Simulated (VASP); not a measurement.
Calculation: PBEsol GGA, VASP's PBE PAW potentials (set 64) (plane waves; VASP 6.6.1).

The input files of a VASP run:

File POSCAR:
```
ZnCl2
1
    3.6498952546     0.0000000000     0.0000000000
    0.0000000000     3.6498952546     0.0000000000
    0.0000000000     0.0000000000    10.9456883227
Zn Cl
2 4
Direct
  0.0000000000   0.0000000000   0.0000000000
  0.5000000000   0.5000000000   0.5000000000
  0.5000000000   0.0000000000   0.1234493273
  0.5000000000   0.0000000000   0.6234493273
  0.0000000000   0.5000000000   0.3765506727
  0.0000000000   0.5000000000   0.8765506727
```

**KPOINTS**
```
Automatic mesh
0
Gamma
8 8 3
0 0 0
```

INCAR:
```
SYSTEM=ZnCl2
PREC=Accurate; ENCUT=400; LREAL=F
LASPH=T; NBANDS=93
EDIFF=1E-7; NELM=100; ALGO=Normal
LMAXMIX=4
ISMEAR=0; SIGMA=0.01
GGA=PS
LWAVE=F; LCHARG=F; NEDOS=1001
LOPTICS=T; CSHIFT=0.1
```

POTCAR, in this order: Zn Cl (PBE.64 set). Program: vasp_std.

Output

File OSZICAR:
```
       N       E                     dE             d eps       ncg     rms          rms(c)
DAV:   1     0.413475001247E+03    0.41348E+03   -0.14698E+04  5620   0.487E+02
DAV:   2     0.432863418911E+02   -0.37019E+03   -0.31929E+03  5796   0.158E+02
DAV:   3    -0.169639338362E+02   -0.60250E+02   -0.57686E+02  6526   0.635E+01
DAV:   4    -0.187866554677E+02   -0.18227E+01   -0.18161E+01  6560   0.118E+01
DAV:   5    -0.187983308733E+02   -0.11675E-01   -0.11674E-01  6435   0.931E-01    0.111E+01
DAV:   6    -0.179347609850E+02    0.86357E+00   -0.28526E-01  7977   0.178E+01    0.833E+00
DAV:   7    -0.178588403190E+02    0.75921E-01   -0.42427E-01  6547   0.183E+00    0.264E+00
DAV:   8    -0.178515660540E+02    0.72743E-02   -0.13999E-02  6827   0.802E-01    0.562E-01
DAV:   9    -0.178507450084E+02    0.82105E-03   -0.65147E-03  6459   0.243E-01    0.144E-01
DAV:  10    -0.178509795174E+02   -0.23451E-03   -0.37899E-04  6315   0.581E-02    0.638E-02
DAV:  11    -0.178510345143E+02   -0.54997E-04   -0.50284E-05  6350   0.213E-02    0.273E-02
DAV:  12    -0.178510498296E+02   -0.15315E-04   -0.42835E-06  6153   0.743E-03    0.595E-03
DAV:  13    -0.178510531880E+02   -0.33584E-05   -0.20680E-06  6278   0.579E-03    0.181E-03
DAV:  14    -0.178510534186E+02   -0.23060E-06   -0.24661E-07  6443   0.235E-03    0.859E-04
DAV:  15    -0.178510534103E+02    0.83046E-08   -0.65994E-08  5806   0.942E-04
   1 F= -.17851053E+02 E0= -.17851053E+02  d E =-.225166E-27
 imaginary and real dielectric function
```

OUTCAR:
```
------------------------ aborting loop because EDIFF is reached ----------------------------------------
  FORCE on cell =-STRESS in cart. coord.  units (eV):
  Direction    XX          YY          ZZ          XY          YZ          ZX
  --------------------------------------------------------------------------------------
  Total       -0.0629026     -0.0629026      0.0576637      0.0000000      0.0000000      0.0000000
  in kB       -0.6911545     -0.6911545      0.6335916      0.0000000      0.0000000      0.0000000
  external PRESSURE =      -0.2495725 kB  Pullay stress =       0.0000000 kB
  volume of cell :      145.82
      direct lattice vectors                 reciprocal lattice vectors
     3.649895255  0.000000000  0.000000000     0.273980465  0.000000000  0.000000000
     0.000000000  3.649895255  0.000000000     0.000000000  0.273980465  0.000000000
     0.000000000  0.000000000 10.945688323     0.000000000  0.000000000  0.091360175
  FREE ENERGIE OF THE ION-ELECTRON SYSTEM (eV)
  ---------------------------------------------------
  free  energy   TOTEN  =       -17.8510534103 eV

  energy  without entropy=      -17.8510534103  energy(sigma->0) =      -17.85105341

 plasma frequency squared (from intraband transitions) (eV^2)
  --------------------------------------------------------------------------------------
       0.000       0.000       0.000
       0.000       0.000       0.000
       0.000       0.000       0.000

 plasma frequency squared (from interband transitions, int dw w eps(2)(w)) (eV^2)
  --------------------------------------------------------------------------------------
     290.835       0.000       0.000       0.000       0.000      -0.000
       0.000      -0.000     290.835       0.000       0.000      -0.000
       0.000       0.000       0.000       0.000     291.249       0.000
```
(Selected blocks of OUTCAR.)

Without a dispersion term in the relaxation, distances and binding between the weakly bound layers, chains or molecules are unreliable, and so is what depends on them.

The structure comes from a computed database's ZnCl2 entry (P4_2/nmc); how it stands against other phases isn't given here. It was relaxed first.
